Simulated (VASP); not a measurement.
These are LDA (Ceperley-Alder, Perdew-Zunger), VASP's LDA PAW potentials (set 64) (plane waves; VASP) values and carry that method's errors.

A VASP calculation is set up with these files.

INCAR:
```
SIGMA = 0.05   ! width (eV)
LASPH = .True.
SYSTEM = Cs
ALGO = Normal   ! blocked Davidson
ISMEAR = 0   ! Gaussian
ENCUT = 400
LORBIT = 11   ! lm-projected
PREC = Accurate
LMAXMIX = 4
EDIFF = 1E-7   ! SCF stop (eV)
LCHARG = .False.
LREAL = .False.
LWAVE = .False.
NELM = 100   ! most electronic steps
ICHARG = 11   ! fixed density
```

### POSCAR
```
Cs
1
   -2.8776245759     2.8776245759     2.8776245759
    2.8776245759    -2.8776245759     2.8776245759
    2.8776245759     2.8776245759    -2.8776245759
Cs
1
Direct
  0.0000000000   0.0000000000   0.0000000000
```

KPOINTS:
```
k-points along high-symmetry lines
15
Line-mode
Reciprocal
  0.000000   0.000000   0.000000 ! GAMMA
  0.500000  -0.500000   0.500000 ! H

  0.500000  -0.500000   0.500000 ! H
 -0.000000   0.000000   0.500000 ! N

 -0.000000   0.000000   0.500000 ! N
  0.000000   0.000000   0.000000 ! GAMMA

  0.000000   0.000000   0.000000 ! GAMMA
  0.250000   0.250000   0.250000 ! P

  0.250000   0.250000   0.250000 ! P
  0.500000  -0.500000   0.500000 ! H

  0.250000   0.250000   0.250000 ! P
 -0.000000   0.000000   0.500000 ! N
```

POTCAR, in this order: Cs_sv (LDA.64 set). Program: vasp_std. Read from the step before: CHGCAR.

The run wrote:

File OSZICAR:
```
       N       E                     dE             d eps       ncg     rms          rms(c)
DAV:   1     0.463180994102E+02    0.46318E+02   -0.27868E+03  1440   0.665E+02
DAV:   2     0.225415146512E+01   -0.44064E+02   -0.43281E+02  1864   0.117E+02
DAV:   3    -0.118348332241E+01   -0.34376E+01   -0.34363E+01  1488   0.391E+01
DAV:   4    -0.122246252161E+01   -0.38979E-01   -0.38979E-01  2720   0.505E+00
DAV:   5    -0.122248524650E+01   -0.22725E-04   -0.22724E-04  1784   0.701E-02
DAV:   6    -0.122248527351E+01   -0.27006E-07   -0.27118E-07  2608   0.272E-03
   1 F= -.12224853E+01 E0= -.12219020E+01  d E =-.116652E-02
```

File OUTCAR:
```
 val. band max:        0.9564966762   @ k =   0.1786   0.1786   0.1786

 cond. band min:       0.9801833509   @ k =   0.1429  -0.1429   0.5000



 k-point     1 :       0.0000    0.0000    0.0000
  band No.  band energies     occupation
      1     -22.9325      2.00000
      2      -9.6252      2.00000
      3      -9.6252      2.00000
      4      -9.6252      2.00000
      5      -1.0847      2.00000
      6       3.3219      0.00000
      7       3.3219      0.00000
      8       3.3219      0.00000

 k-point     2 :       0.0357   -0.0357    0.0357
  band No.  band energies     occupation
      1     -22.9321      2.00000
      2      -9.6301      2.00000
      3      -9.6274      2.00000
      4      -9.6274      2.00000
      5      -1.0496      2.00000
      6       3.3013      0.00000
      7       3.3013      0.00000
      8       3.3407      0.00000

 k-point     3 :       0.0714   -0.0714    0.0714
  band No.  band energies     occupation
      1     -22.9309      2.00000
      2      -9.6441      2.00000
      3      -9.6338      2.00000
      4      -9.6338      2.00000
      5      -0.9457      2.00000
      6       3.2479      0.00000
      7       3.2479      0.00000
      8       3.3966      0.00000

 k-point     4 :       0.1071   -0.1071    0.1071
  band No.  band energies     occupation
      1     -22.9289      2.00000
      2      -9.6652      2.00000
      3      -9.6443      2.00000
      4      -9.6443      2.00000
      5      -0.7773      2.00000
      6       3.1820      0.00000
      7       3.1820      0.00000
      8       3.4898      0.00000

 k-point     5 :       0.1429   -0.1429    0.1429
  band No.  band energies     occupation
      1     -22.9264      2.00000
      2      -9.6908      2.00000
      3      -9.6582      2.00000
      4      -9.6582      2.00000
      5      -0.5513      2.00000
      6       3.1245      0.00000
      7       3.1245      0.00000
      8       3.2737      0.00000
...
```

The density is held fixed in this step, so its total energy and stress have no physical meaning. Unless said otherwise, spin-orbit coupling is left out, though it shifts the bands of the heavy elements here.

The crystal is Cs in the bcc structure, a metal: the "val. band max" and "cond. band min" in OUTCAR are only levels at sampled k-points near the Fermi level, not the edges of a gap. It was relaxed first, which changed the volume by -16 %.
